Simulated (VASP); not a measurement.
All values below come from PBE GGA with D3 dispersion (Becke-Johnson damping), VASP's PBE PAW potentials (set 64) (plane waves; VASP).

A VASP calculation is set up with these files.

File KPOINTS:
```
Regular mesh
0
gamma
6 6 1
0 0 0
```

### INCAR
```
ALGO  =  Normal
DIPOL  =  0.5 0.5 0.5
EDIFF  =  1E-6
ENCUT  =  450
GGA  =  PE
IDIPOL  =  3
ISMEAR  =  1
IVDW  =  12
LASPH  =  .True.
LCHARG  =  .False.
LDIPOL  =  .True.
LMAXMIX  =  6
LORBIT  =  11
LREAL  =  Auto
LVHAR  =  .True.
LWAVE  =  .False.
NELM  =  100
NELMIN  =  4
PREC  =  Normal
SIGMA  =  0.1
SYMPREC  =  1E-4
SYSTEM  =  C on Au
```

POSCAR:
```
C on Au
1
    4.9200000000     0.0000000000     0.0000000000
   -2.4600000000     4.2608450000     0.0000000000
    0.0000000000     0.0000000000    24.9667670000
Au C
12 8
Direct
  0.0000000000   0.0000000000   0.2836683203
  0.3333079538   0.9999749538   0.3871273472
  0.3298801903   0.3333330000   0.4857012511
  0.0000000000   0.0000000000   0.5853014666
  0.3333330000   0.6666670000   0.2836683203
  0.6666670000   0.6666920462   0.3871273472
  0.6666670000   0.9965471903   0.4857012511
  0.3333330000   0.6666670000   0.5853014666
  0.6666670000   0.3333330000   0.2837522141
  0.0000250462   0.3333330000   0.3871273472
  0.0034528097   0.6701198097   0.4857012511
  0.6666670000   0.3333330000   0.5818194627
  0.5003289607   0.4994997520   0.7096469135
  0.3333330000   0.6666670000   0.7099997368
  0.5005002480   0.0008292087   0.7096469135
  0.3341622087   0.1671672480   0.7096469135
  0.9991707913   0.4996710393   0.7096469135
  0.8330040393   0.6658377913   0.7096469135
  0.0000000000   0.0000000000   0.7099997368
  0.8328327520   0.1669959607   0.7096469135
```

POTCAR, in this order: Au C (PBE.64 set). Program: vasp_std. Read from the step before: WAVECAR.

Task: What will the output report for the number of irreducible k-points (NKPTS), largest plane-wave count, number of space-group operations, FFT grid (NGX, NGY, NGZ)?

Result: 
```
Item                                            Value
--------------------------------------  -------------
number of irreducible k-points (NKPTS)              7
largest plane-wave count                        11397
number of space-group operations                    6
FFT grid (NGX, NGY, NGZ)                28 × 28 × 140
```

The cell is a stack of two materials on one in-plane lattice.
